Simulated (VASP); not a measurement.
A 63-atom supercell of SiC (zinc blende) holds B on the C site with a neighbouring Si vacancy in charge state +1. It is relaxed twice, with the total moment held at 0 and at 2 μB. All values below come from PBE GGA, VASP's PBE PAW potentials (set 64) (plane waves; VASP). Numerical set-up: PREC = Normal, LREAL = Auto, ISYM = 0, NELECT = 250.0, EDIFF = 1E-5, 400 eV cut-off, 1×1×1 Γ-centred mesh, Gaussian smearing of 0.050 eV, potentials Si C B.

The cell is charged, with a uniform compensating background. The supercell is sampled at Γ alone, which is coarse: total energies, pressure and levels can be off, energies of defects by several tenths of an eV.

Q: Which spin state lies lower, and by how much?

A: The state with 0 μB lies lower, by 0.60 eV.

The cell is a supercell with a defect, built from SiC (zinc blende).
